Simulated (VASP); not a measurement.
Level of theory: HSE06 screened hybrid, VASP's PBE PAW potentials (set 64) (plane waves; VASP 6.6.1).

The input files of a VASP run:

POSCAR:
```
Al36N35O
1
    9.3857700000     0.0000000000     0.0000000000
   -4.6928850000     8.1283140000     0.0000000000
    0.0000000000     0.0000000000    10.0339200000
Al N O
36 35 1
Direct
  0.2213544697   0.1104447568   0.2489762945
  0.1104091285   0.2218574379   0.5002184498
  0.2213362619   0.1107820511   0.7499486137
  0.1108348914   0.2219242468   0.9993982095
  0.2211951101   0.4434207738   0.2490482347
  0.1108546622   0.5555170138   0.4995492165
  0.2213814770   0.4440706984   0.7500500548
  0.1111186035   0.5557389281   0.9996555010
  0.2219995006   0.7773706177   0.2493231835
  0.1108766524   0.8887364080   0.4994325375
  0.2219064167   0.7778397557   0.7497070024
  0.1110666644   0.8885281806   0.9996192981
  0.5561787144   0.1107965195   0.2489613140
  0.4410409114   0.2158138945   0.5013419453
  0.5558655537   0.1110972910   0.7499031113
  0.4437681285   0.2210676968   0.9991210480
  0.5553332059   0.4442107582   0.2410247588
  0.4410226859   0.5587789671   0.5014728816
  0.5552714338   0.4446078498   0.7516341788
  0.4437051303   0.5561090785   0.9992325638
  0.5559485304   0.7784615791   0.2491139903
  0.4442323394   0.8889507386   0.4994102108
  0.5556891573   0.7786632525   0.7501423006
  0.4439805656   0.8888216331   0.9995797662
  0.8888927319   0.1108373698   0.2492896207
  0.7778988294   0.2218328640   0.5002340718
  0.8887829379   0.1112037432   0.7499900852
  0.7779388529   0.2220204498   0.9994575951
  0.8889156587   0.4435476833   0.2490543716
  0.7838487265   0.5585393266   0.5014357765
  0.8889606096   0.4441310715   0.7501011746
  0.7786928232   0.5559954452   0.9991871438
  0.8888961213   0.7783034038   0.2490703598
  0.7778212057   0.8892799241   0.5003692753
  0.8887165547   0.7784739272   0.7500516662
  0.7777816967   0.8890662053   0.9995600097
  0.2227011033   0.1121283088   0.4405163638
  0.1110139773   0.2217439379   0.1907065643
  0.2221675289   0.1108732997   0.9409183689
  0.1109787389   0.2222622501   0.6910454700
  0.2226847112   0.4439379382   0.4405811307
  0.1109141328   0.5551709312   0.1910792413
  0.2221077627   0.4444040278   0.9409902898
  0.1108718254   0.5555093927   0.6905069434
  0.2220182126   0.7776788312   0.4407486896
  0.1109036913   0.8884484749   0.1910389852
  0.2220426001   0.7776507363   0.9408236181
  0.1106366464   0.8888474098   0.6904026550
  0.5558844280   0.1123089727   0.4404837145
  0.4444447846   0.2220954178   0.1916924696
  0.5555236850   0.1112197874   0.9409068569
  0.4448546622   0.2236494652   0.6901560085
  0.4442643808   0.5553141744   0.1917550310
  0.5553310591   0.4444337664   0.9424530846
  0.4448669278   0.5552053882   0.6903507090
  0.5558199482   0.7770711268   0.4406197830
  0.4442243517   0.8887538584   0.1910484778
  0.5553500575   0.7777922588   0.9410980579
  0.4442235233   0.8890937366   0.6904283641
  0.8887204536   0.1109362967   0.4407648315
  0.7778434017   0.2219290871   0.1907392519
  0.8888497326   0.1110097543   0.9409222106
  0.7777375274   0.2223623591   0.6910224825
  0.8874905086   0.4438319860   0.4405741876
  0.7774965788   0.5552169763   0.1917315414
  0.8887885984   0.4444437469   0.9410382190
  0.7762720136   0.5549544665   0.6903217353
  0.8874719697   0.7768774563   0.4405879154
  0.7776374201   0.8887356956   0.1908140507
  0.8886955313   0.7776329042   0.9410380310
  0.7774591160   0.8890240241   0.6911619184
  0.5552804653   0.4443682148   0.4389339318
```

INCAR:
```
# general
SYSTEM  =Al36N35O
PREC    =Normal
ENCUT   =400   # plane-wave cut-off (eV)
LREAL   =Auto   # projection in real space or not
LASPH   =.TRUE.   # aspherical one-centre terms
ISYM    =0

# electronic loop
EDIFF   =1E-5
NELM    =50
NELMIN  =4
ALGO    =Normal

# smearing
ISMEAR  =0   # Gaussian
SIGMA   =0.05   # width (eV)

# functional
GGA     =PE
LHFCALC =.TRUE.
AEXX    =0.25
HFSCREEN=0.2   # 1/Angstrom
PRECFOCK=Fast

# spin
ISPIN   =2   # spin-polarised
NUPDOWN =1

# ions
ISIF    =0

# output
LWAVE   =.FALSE.
LCHARG  =.FALSE.
LORBIT  =10
```

File KPOINTS:
```
K-points
0
G
 1 1 1
```

POTCAR, in this order: Al N O (PBE.64 set). Program: vasp_gam. Read from the step before: WAVECAR. The INCAR's line for the spin-polarised start is left out here.

What VASP printed:

File OSZICAR:
```
       N       E                     dE             d eps       ncg     rms          rms(c)
DAV:   1    -0.623234806411E+03   -0.62323E+03   -0.17807E+01   856   0.846E+00    0.489E+01
DAV:   2    -0.623358554600E+03   -0.12375E+00   -0.41719E-01   856   0.154E+00    0.343E+01
DAV:   3    -0.623340203158E+03    0.18351E-01   -0.13554E-02   856   0.280E-01    0.214E+01
DAV:   4    -0.623332664402E+03    0.75388E-02   -0.32982E-03   848   0.123E-01    0.127E+01
DAV:   5    -0.623330197082E+03    0.24673E-02   -0.78468E-04   840   0.621E-02    0.745E+00
DAV:   6    -0.623329368794E+03    0.82829E-03   -0.27049E-04   824   0.423E-02    0.430E+00
DAV:   7    -0.623329096704E+03    0.27209E-03   -0.77008E-05   808   0.241E-02    0.248E+00
DAV:   8    -0.623329009914E+03    0.86790E-04   -0.26718E-05   576   0.147E-02    0.144E+00
DAV:   9    -0.623328983536E+03    0.26377E-04   -0.13547E-05   440   0.106E-02    0.830E-01
DAV:  10    -0.623328977800E+03    0.57364E-05   -0.48827E-06   416   0.608E-03
   1 F= -.62332898E+03 E0= -.62332898E+03  d E =-.156916E-12  mag=     1.0000
```

**OUTCAR**
```
------------------------ aborting loop because EDIFF is reached ----------------------------------------
  volume of cell :      765.49
      direct lattice vectors                 reciprocal lattice vectors
     9.385770000  0.000000000  0.000000000     0.106544269  0.061513372  0.000000000
    -4.692885000  8.128314000  0.000000000     0.000000000  0.123026743  0.000000000
     0.000000000  0.000000000 10.033920000     0.000000000  0.000000000  0.099661947
  FREE ENERGIE OF THE ION-ELECTRON SYSTEM (eV)
  ---------------------------------------------------
  free  energy   TOTEN  =      -623.3289777999 eV

  energy  without entropy=     -623.3289777999  energy(sigma->0) =     -623.32897780

  exchange ACFDT corr.  =         0.00000000  see jH, gK, PRB 81, 115126

 total charge

# of ion       s       p       d       tot
------------------------------------------
    1        0.412   0.445   0.000   0.858
    2        0.412   0.445   0.000   0.857
    3        0.413   0.443   0.000   0.857
    4        0.413   0.445   0.000   0.858
    5        0.412   0.445   0.000   0.858
    6        0.415   0.441   0.000   0.857
    7        0.413   0.444   0.000   0.857
    8        0.413   0.445   0.000   0.858
    9        0.412   0.446   0.000   0.858
   10        0.415   0.442   0.000   0.857
   11        0.413   0.444   0.000   0.856
   12        0.413   0.445   0.000   0.858
   13        0.412   0.445   0.000   0.858
   14        0.417   0.428   0.000   0.846
   15        0.413   0.443   0.000   0.856
   16        0.414   0.445   0.000   0.858
   17        0.416   0.434   0.000   0.849
   18        0.417   0.428   0.000   0.846
   19        0.413   0.447   0.000   0.859
   20        0.413   0.445   0.000   0.858
   21        0.412   0.445   0.000   0.857
   22        0.415   0.441   0.000   0.856
   23        0.413   0.444   0.000   0.857
   24        0.413   0.445   0.000   0.857
   25        0.413   0.445   0.000   0.858
   26        0.412   0.445   0.000   0.857
   27        0.413   0.446   0.000   0.859
   28        0.413   0.445   0.000   0.858
   29        0.412   0.445   0.000   0.858
   30        0.417   0.428   0.000   0.846
   31        0.413   0.444   0.000   0.857
   32        0.413   0.445   0.000   0.858
   33        0.412   0.445   0.000   0.858
   34        0.412   0.445   0.000   0.857
   35        0.413   0.443   0.000   0.857
   36        0.413   0.445   0.000   0.858
   37        1.239   2.585   0.000   3.825
   38        1.235   2.592   0.000   3.827
   39        1.235   2.590   0.000   3.825
   40        1.235   2.591   0.000   3.826
   41        1.239   2.585   0.000   3.825
   42        1.235   2.591   0.000   3.826
   43        1.235   2.590   0.000   3.825
   44        1.235   2.588   0.000   3.823
   45        1.235   2.588   0.000   3.823
   46        1.235   2.591   0.000   3.826
   47        1.235   2.591   0.000   3.826
   48        1.235   2.588   0.000   3.823
   49        1.239   2.585   0.000   3.825
   50        1.237   2.589   0.000   3.827
   51        1.235   2.590   0.000   3.825
   52        1.238   2.584   0.000   3.822
   53        1.237   2.589   0.000   3.826
   54        1.234   2.589   0.000   3.822
   55        1.238   2.584   0.000   3.822
   56        1.239   2.586   0.000   3.825
   57        1.235   2.590   0.000   3.825
   58        1.235   2.590   0.000   3.825
   59        1.235   2.588   0.000   3.823
   60        1.235   2.589   0.000   3.824
   61        1.235   2.593   0.000   3.827
   62        1.235   2.592   0.000   3.827
   63        1.235   2.591   0.000   3.826
   64        1.239   2.585   0.000   3.825
   65        1.237   2.589   0.000   3.826
   66        1.235   2.591   0.000   3.826
   67        1.238   2.584   0.000   3.822
   68        1.239   2.585   0.000   3.825
   69        1.235   2.593   0.000   3.827
   70        1.235   2.590   0.000   3.825
   71        1.235   2.592   0.000   3.826
   72        1.595   3.576   0.000   5.171
--------------------------------------------------
tot         59.739 110.129   0.000 169.868

 magnetization (x)

# of ion       s       p       d       tot
------------------------------------------
    1        0.002  -0.000   0.000   0.002
    2        0.002  -0.000   0.000   0.001
    3        0.003  -0.000   0.000   0.003
    4        0.003  -0.000   0.000   0.003
    5        0.002  -0.000   0.000   0.002
    6        0.007   0.001   0.000   0.007
    7        0.003  -0.000   0.000   0.003
    8        0.002  -0.000   0.000   0.002
    9        0.002  -0.000   0.000   0.001
   10        0.007   0.001   0.000   0.007
   11        0.003  -0.000   0.000   0.003
   12        0.002  -0.000   0.000   0.002
   13        0.002  -0.000   0.000   0.002
...
```
(Selected blocks of OUTCAR.)

The supercell is sampled at Γ alone, which is coarse: total energies, pressure and levels can be off, energies of defects by several tenths of an eV. The run has a spin-polarised start.

The cell is a 3×3×2 supercell of wurtzite AlN in which one N is replaced by O, in the neutral charge state. The cell's shape comes from a PBE relaxation.
